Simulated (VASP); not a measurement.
# KH (P6_3/mmc) in VASP: notebook

Aim: see how the results for KH move with the level of theory and the settings. Levels: PBE, HSE06. Tasks: single point.

Everything below comes from runs of VASP 6.6.1. Logs are shortened: lines on timing, memory, paths and dates and some standing lists are left out, and cuts for length are marked.

### 1 Starting point

It takes space group P6_3/mmc (No. 194, hexagonal). Conventional cell: a = 4.737 Å, b = 4.737 Å, c = 5.624 Å, α = 90.00°, β = 90.00°, γ = 120.00°. Around K (site symmetry -6m2) lie 5 H at 2.74 to 2.81 Å. Around H (site symmetry -6m2) lie 5 K at 2.74 to 2.81 Å.

The cell was built by a generator and needn't be a form met in nature.

### 2 Single point, PBE

The input, INCAR:

```
SYSTEM = KH
PREC = Accurate ; ENCUT = 520
EDIFF = 1E-7 ; ISMEAR = 0
SIGMA = 0.01 ; LREAL = .FALSE.
LASPH = .TRUE. ; NELM = 60
ALGO = Normal ; ISIF = 2
LWAVE = .FALSE. ; LCHARG = .FALSE.
GGA = PE ; NBANDS = 18
```

The input, KPOINTS:

```
Automatic mesh
0
G
  6 6 4
  0 0 0
```

The input, POSCAR:

```
KH
1.0
    4.7372069501      0.0000000000      0.0000000000
   -2.3686034750      4.1025415618      0.0000000000
    0.0000000000      0.0000000000      5.6235538850
K H
2 2
Direct
    0.3333333333      0.6666666667     -0.0625025066
    0.6666666667      0.3333333333      0.4374974934
    0.3333333333      0.6666666667      0.4375025066
    0.6666666667      0.3333333333      0.9375025066
```

Potentials or basis: VASP PAW PBE potentials, release 64 (K_sv, H).

Started as:

```sh
> cat potpaw_PBE.64/K_sv/POTCAR potpaw_PBE.64/H/POTCAR > POTCAR
> mpirun -np 1 vasp_std > vasp.out
```

OUTCAR:

```text
SYSTEM = KH
   PREC = Accurate
   ENCUT = 520
   EDIFF = 1E-7
   ISMEAR = 0
   LREAL = .FALSE.
   LASPH = .TRUE.
   NELM = 60
   ISIF = 2
   GGA = PE

 ion  position               nearest neighbor table
   1  0.333  0.667  0.937-
   2  0.667  0.333  0.437-
   3  0.333  0.667  0.438-
   4  0.667  0.333  0.938-

  LATTYP: Found a hexagonal cell.
 ALAT       =     4.7372069501
 C/A-ratio  =     1.1871032750

  Lattice vectors:

 A1 = (   4.7372069501,   0.0000000000,   0.0000000000)
 A2 = (  -2.3686034750,   4.1025415618,   0.0000000000)
 A3 = (   0.0000000000,   0.0000000000,   5.6235538850)

Analysis of symmetry for initial positions (statically):
=====================================================================
 Subroutine PRICEL returns:
 Original cell was already a primitive cell.

 Routine SETGRP: Setting up the symmetry group for a
 hexagonal supercell.

 Subroutine GETGRP returns: Found 12 space group operations
 (whereof  6 operations were pure point group operations)
 out of a pool of 24 trial point group operations.

The static configuration has the point symmetry C_3v.
 The point group associated with its full space group is C_6v.

Analysis of symmetry for dynamics (positions and initial velocities):
=====================================================================
 Subroutine PRICEL returns:
 Original cell was already a primitive cell.

 Routine SETGRP: Setting up the symmetry group for a
 hexagonal supercell.

 Subroutine GETGRP returns: Found 12 space group operations
 (whereof  6 operations were pure point group operations)
 out of a pool of 24 trial point group operations.

The dynamic configuration has the point symmetry C_3v.
 The point group associated with its full space group is C_6v.

 Subroutine INISYM returns: Found 12 space group operations
 (whereof  6 operations are pure point group operations),
 and found     1 'primitive' translations

----------------------------------------------------------------------------------------

                                     Primitive cell

  volume of cell :     109.2915

[... 84 lines left out ...]
   LSORBIT =      F    spin-orbit coupling
   LASPH  =      T    aspherical Exc in radial PAW
   ENCUT  =  520.0 eV  38.22 Ry    6.18 a.u.   8.81  8.81 10.46*2*pi/ulx,y,z
   NELM   =     60;   NELMIN=  2; NELMDL= -5     # of ELM steps
   EDIFF  = 0.1E-06   stopping-criterion for ELM
   LREAL  =      F    real-space projection
   EDIFFG = 0.1E-05   stopping-criterion for IOM
   NSW    =      0    number of steps for IOM
   IBRION =     -1    ionic relax: 0-MD 1-quasi-New 2-CG
   NFREE  =      0    steps in history (QN), initial steepest desc. (CG)
   ISIF   =      2    stress and relaxation
   ISYM   =      2    0-nonsym 1-usesym 2-fastsym
   POTIM  = 0.5000    time-step for ionic-motion
   TEBEG  =    0.0;   TEEND  =   0.0 temperature during run
   PSTRESS=    0.0 pullay stress
   NELECT =      20.0000    total number of electrons
   NUPDOWN=      -1.0000    fix difference up-down
   EMIN   =  10.00;   EMAX   =-10.00  energy-range for DOS
   EFERMI =   0.00;   METHOD = LEGACY
   ISMEAR =     0;   SIGMA  =   0.01  broadening in eV -4-tet -1-fermi 0-gaus
   EFERMI_NEDOS =   21; number of points for ismear=-14 and -15
   IALGO  =     38    algorithm
   IMIX   =      4    mixing-type and parameters
     AMIX     =   0.40;   BMIX     =  1.00
     AMIX_MAG =   1.60;   BMIX_MAG =  1.00
  volume/ion in A,a.u.               =      27.32       184.38
  Fermi-wavevector in a.u.,A,eV,Ry     =   0.929443  1.756393 11.753587  0.863864
  Thomas-Fermi vector in A             =   2.055726
   LORBIT       =      0    0 simple, 1 ext, 2 COOP (PROOUT), +10 PAW based schemes
   GGA     = PE    functional components
   LHFCALC =     F    Hartree Fock is set to
   AEXX    =    0.0000 exact exchange contribution
   IVDW    =     0    specifies the selected vdW correction
   LEPSILON=     F    determine dielectric tensor
   LRPA    =     F    only Hartree local field effects (RPA)
 non-spin polarized calculation
 Gauss-broadening in eV      SIGMA  =   0.01
  energy-cutoff  :      520.00
  volume of cell :      109.29
 maximum number of plane-waves:      2991
 NGX is ok and might be reduce to    36
   NGX = 17   NGY = 17   NGZ = 21

 number of electron      20.0000003 magnetization

 Free energy of the ion-electron system (eV)
  ---------------------------------------------------
  ext. energy  EPLUGINS =         0.00000000
  ---------------------------------------------------
  free energy    TOTEN  =        -9.54447504 eV

  energy without entropy =       -9.54447504  energy(sigma->0) =       -9.54447504

 E-fermi :  -1.8849     XC(G=0):  -6.3769

 val. band max:       -1.9694717105   @ k =   0.3333   0.3333   0.5000
 cond. band min:       1.5190760925   @ k =   0.5000   0.0000   0.0000
 fundamental gap:      3.4885478030
 Fermi energy:        -1.8849300843

 k-point     1 :       0.0000    0.0000    0.0000
  band No.  band energies     occupation
      1     -31.0349      2.00000
      2     -30.9932      2.00000
      3     -14.6487      2.00000
      4     -14.5488      2.00000
      5     -14.5488      2.00000
      6     -14.4558      2.00000
[... 418 lines left out ...]
      5     -14.5382      2.00000
      6     -14.5382      2.00000
[... 10 lines left out ...]
     17       6.2630      0.00000
     18       6.2630      0.00000

------------------------ aborting loop because EDIFF is reached ----------------------------------------

  FORCE on cell =-STRESS in cart. coord.  units (eV):
  Direction    XX          YY          ZZ          XY          YZ          ZX
  --------------------------------------------------------------------------------------
  -------------------------------------------------------------------------------------
  Total        0.0638393      0.0638393      0.1272535      0.0000000      0.0000000      0.0000000
  in kB        0.9358637      0.9358637      1.8654947      0.0000000      0.0000000      0.0000000
  external PRESSURE =       1.2457407 kB  Pullay stress =       0.0000000 kB

 VOLUME and BASIS-vectors are now :
 -----------------------------------------------------------------------------
  energy-cutoff  :      520.00
  volume of cell :      109.29
      direct lattice vectors                 reciprocal lattice vectors
     4.737206950  0.000000000  0.000000000     0.211094852  0.121875670  0.000000000
    -2.368603475  4.102541562  0.000000000     0.000000000  0.243751339  0.000000000
     0.000000000  0.000000000  5.623553885     0.000000000  0.000000000  0.177823494

 POSITION                                       TOTAL-FORCE (eV/Angst)
 -----------------------------------------------------------------------------------
     -0.00000      2.73503      5.27207        -0.000000      0.000000      0.000088
      2.36860      1.36751      2.46029         0.000000     -0.000000      0.000088
     -0.00000      2.73503      2.46032         0.000000     -0.000000     -0.000088
      2.36860      1.36751      5.27210         0.000000     -0.000000     -0.000088
 -----------------------------------------------------------------------------------
    total drift:                               -0.000000      0.000000     -0.000054

  FREE ENERGIE OF THE ION-ELECTRON SYSTEM (eV)
  ---------------------------------------------------
  free  energy   TOTEN  =        -9.5444750409 eV

  energy  without entropy=       -9.5444750409  energy(sigma->0) =       -9.54447504
```

OSZICAR:

```text
N       E                     dE             d eps       ncg     rms          rms(c)
DAV:   1     0.122148713839E+03    0.12215E+03   -0.88464E+03   756   0.932E+02
DAV:   2    -0.140440357657E+01   -0.12355E+03   -0.12081E+03   828   0.278E+02
DAV:   3    -0.108478741433E+02   -0.94435E+01   -0.94090E+01  1408   0.562E+01
DAV:   4    -0.110709798870E+02   -0.22311E+00   -0.22302E+00  1026   0.830E+00
DAV:   5    -0.110791588949E+02   -0.81790E-02   -0.81785E-02  1158   0.978E-01    0.627E+00
DAV:   6    -0.978735983019E+01    0.12918E+01   -0.14826E+00   814   0.329E+00    0.406E+00
DAV:   7    -0.948522162018E+01    0.30214E+00   -0.15488E+00   824   0.314E+00    0.218E+00
DAV:   8    -0.953835155846E+01   -0.53130E-01   -0.14253E-01   882   0.158E+00    0.474E-01
DAV:   9    -0.953736741006E+01    0.98415E-03   -0.14810E-02   974   0.390E-01    0.235E-01
DAV:  10    -0.954370308937E+01   -0.63357E-02   -0.81132E-03   786   0.289E-01    0.797E-02
DAV:  11    -0.954438876806E+01   -0.68568E-03   -0.12613E-03   842   0.114E-01    0.346E-02
DAV:  12    -0.954448608398E+01   -0.97316E-04   -0.19895E-04   832   0.484E-02    0.240E-02
DAV:  13    -0.954447379877E+01    0.12285E-04   -0.77221E-05  1008   0.244E-02    0.423E-03
DAV:  14    -0.954447508164E+01   -0.12829E-05   -0.22177E-06   882   0.724E-03    0.238E-03
DAV:  15    -0.954447504092E+01    0.40711E-07   -0.30196E-07   746   0.222E-03
   1 F= -.95444750E+01 E0= -.95444750E+01  d E =-.142840E-34
```

stdout:

```text
POSCAR found type information on POSCAR K H
 POSCAR found :  2 types and       4 ions
 scaLAPACK will be used
 LDA part: xc-table for (Slater+PW92), standard interpolation
 POSCAR, INCAR and KPOINTS ok, starting setup
 FFT: planning ... GRIDC
 FFT: planning ... GRID_SOFT
 FFT: planning ... GRID
 WAVECAR not read
 entering main loop
```

It took 31 s on 1 thread of Intel Xeon Platinum 8488C (Sapphire Rapids), shared host; peak memory 0.22 GiB.

Results:

| Quantity | Value |
| --- | --- |
| Free energy | -9.5445 eV |
| Pressure | 0.1 GPa |
| Band gap on the k mesh | 3.49 eV, indirect (least direct gap 3.60 eV) |

Levels at points of the mesh, in eV from the valence-band top:
```csv
k point,band 6,band 7,band 8,band 9,band 10,band 11,band 12,band 13,band 14,band 15
"(0.00, 0.00, 0.00)",-12.49,-12.49,-12.41,-1.62,-0.20,5.67,5.83,6.40,6.40,7.11
"(0.50, 0.00, 0.00)",-12.56,-12.49,-12.48,-0.61,-0.17,3.49,5.57,6.46,6.72,6.80
"(0.00, 0.00, 0.50)",-12.53,-12.53,-12.53,-0.73,-0.73,5.44,5.44,6.27,6.27,6.27
"(0.50, 0.00, 0.50)",-12.55,-12.45,-12.45,-0.07,-0.07,3.76,3.76,6.42,6.42,6.87
```

A k mesh can miss the band edges. As with any semilocal functional, this PBE gap is likely too small.

[end of part 1 of 2]
